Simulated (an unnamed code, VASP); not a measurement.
Two plane-wave programs on WAu

```xyz
2
Lattice="0.0000 2.7480 2.7480 2.7480 0.0000 2.7480 2.7480 2.7480 0.0000" Properties=species:S:1:pos:R:3 pbc="T T T"
W     0.0000    0.0000    0.0000
Au    4.1220    4.1220    4.1220
```

The cell was built by a generator and needn't be a form met in nature.

Alike in both runs: task relaxation of cell and atoms; functional PBE; k mesh 8 × 8 × 8; occupations fermi-dirac, width 0.05 eV; no spin polarisation.

|  | VASP | unnamed code |
| --- | --- | --- |
| version | VASP 6.6.1 | unnamed code |
| potentials or method | VASP PAW PBE potentials, release 64 (W_sv, Au) | unnamed-code PAW |
| plane-wave cutoff (eV) | 600 | 420 |
| valence electrons in the cell | 25 | 33 |

```tsv
	VASP	unnamed code	unnamed code less VASP
gap on the k mesh at the Fermi level, each at its own relaxed structure (eV)	none	none	-
relaxed volume (Å³/atom)	24.65	24.63	-0.021
relaxed cell length with the largest relative difference (Å)	4.116	4.114	-0.0012
energy change over the relaxation (meV/atom)	-340	-335	+4.4
```

A gap of «none» marks a metal or a gap that the smearing closes. The two sets of potentials don't hold the same shells in valence.

Caveats: the volume moved by over 15 %; the plane-wave basis is chosen anew once the cell has moved, so the energies of steps on either side of that aren't comparable (unnamed code). Spin-orbit coupling is left out, which matters for the levels of Au, W.

Cost of the runs:

- unnamed code: 8.8 s of wall time on 2 threads of an Intel Xeon 6975P-C (Granite Rapids), started by `dft run input.yaml --threads 2 --pin off --max-ram 5632MiB --backend cpu --events-out ev --progress --plain --runs-dir out`.

Each time is that of a single run on a shared host, so it is rough. The unnamed code's time covers its whole relaxation, of 7 steps. The unnamed code was a development build.
